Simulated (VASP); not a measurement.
# A VASP 6.6.1 single-point calculation on LaP

INCAR

```
LWAVE = .FALSE.
SIGMA = 0.02
NELM = 120
GGA = PE
ISMEAR = -1
LCHARG = .FALSE.
IBRION = -1
EDIFF = 1E-7
LASPH = .TRUE.
ISIF = 2
PREC = Accurate
LREAL = Auto
ENCUT = 520
NBANDS = 15
NSW = 0
```

KPOINTS

```
KPOINTS created by Atomic Simulation Environment
0
Gamma
6 6 6
0 0 0
```

POSCAR

```
La P
 1.0000000000000000
     0.0000000000000000    3.3164089843811748    3.3164089843811748
     3.3164089843811748    0.0000000000000000    3.3164089843811748
     3.3164089843811748    3.3164089843811748    0.0000000000000000
 La  P
   1   1
Cartesian
  0.0000000000000000 -0.0000000000000000  0.0000000000000000
  1.6582044921905879  1.6582044921905879  1.6582044921905879
```

The recommended PBE PAW datasets give the neutral cell 16 valence electrons.

Command

```
mpirun -np 1 vasp_std
```

Question: How does this run end, and what does it give?

Answer: It converged. Results: gap between bands v and c on the k mesh 1.55 eV; least direct gap on the k mesh 1.55 eV; pressure -0.2 GPa. Band v is the last that the valence electrons fill when counted band by band, and c is the next.

OSZICAR

```
N       E                     dE             d eps       ncg     rms          rms(c)
DAV:   1     0.140001096231E+03    0.14000E+03   -0.56902E+03   480   0.127E+03
DAV:   2     0.248596345018E+01   -0.13752E+03   -0.12604E+03   630   0.192E+02
DAV:   3    -0.126246360031E+02   -0.15111E+02   -0.14863E+02   654   0.105E+02
DAV:   4    -0.134215669807E+02   -0.79693E+00   -0.79484E+00   944   0.182E+01
DAV:   5    -0.134419262066E+02   -0.20359E-01   -0.20357E-01   626   0.294E+00    0.468E+00
DAV:   6    -0.125620178147E+02    0.87991E+00   -0.30724E+00   832   0.719E+00    0.319E+00
DAV:   7    -0.125143535815E+02    0.47664E-01   -0.31476E-01   841   0.298E+00    0.160E+00
DAV:   8    -0.125260910193E+02   -0.11737E-01   -0.84278E-02   833   0.274E+00    0.380E-01
DAV:   9    -0.125272630898E+02   -0.11721E-02   -0.15440E-02   937   0.106E+00    0.223E-01
DAV:  10    -0.125280811436E+02   -0.81805E-03   -0.18484E-03   826   0.450E-01    0.974E-02
DAV:  11    -0.125282167472E+02   -0.13560E-03   -0.12098E-03   874   0.305E-01    0.377E-02
DAV:  12    -0.125282372245E+02   -0.20477E-04   -0.21855E-04   907   0.119E-01    0.899E-03
DAV:  13    -0.125282453058E+02   -0.80813E-05   -0.17652E-05   615   0.277E-02    0.422E-03
DAV:  14    -0.125282456050E+02   -0.29915E-06   -0.19932E-06   835   0.812E-03    0.103E-03
DAV:  15    -0.125282457888E+02   -0.18379E-06   -0.78835E-07   790   0.540E-03    0.855E-04
DAV:  16    -0.125282457490E+02    0.39776E-07   -0.33747E-07   790   0.368E-03
   1 F= -.12528246E+02 E0= -.12528246E+02  d E =-.953716E-12
```

Standard output (part)

```
POSCAR found type information on POSCAR LaP
 POSCAR found :  2 types and       2 ions
|     You have a (more or less) 'small supercell' and for smaller cells       |
|     it is recommended to use the reciprocal-space projection scheme!        |
|     The real-space optimization is not efficient for small cells and it     |
|     is also less accurate ...                                               |
|     Therefore, set LREAL=.FALSE. in the INCAR file.                         |
 LDA part: xc-table for (Slater+PW92), standard interpolation
 POSCAR, INCAR and KPOINTS ok, starting setup
 WAVECAR not read
 entering main loop
```

On sound settings PBE gives a gap of 1.55 eV on its mesh and a pressure of -0.2 GPa for the intended cell.

Time and hardware: the VASP run behind this (2 atoms in its input) needed 40 s (wall time) on one MPI rank of Intel Xeon Platinum 8488C. The host was shared with other jobs.
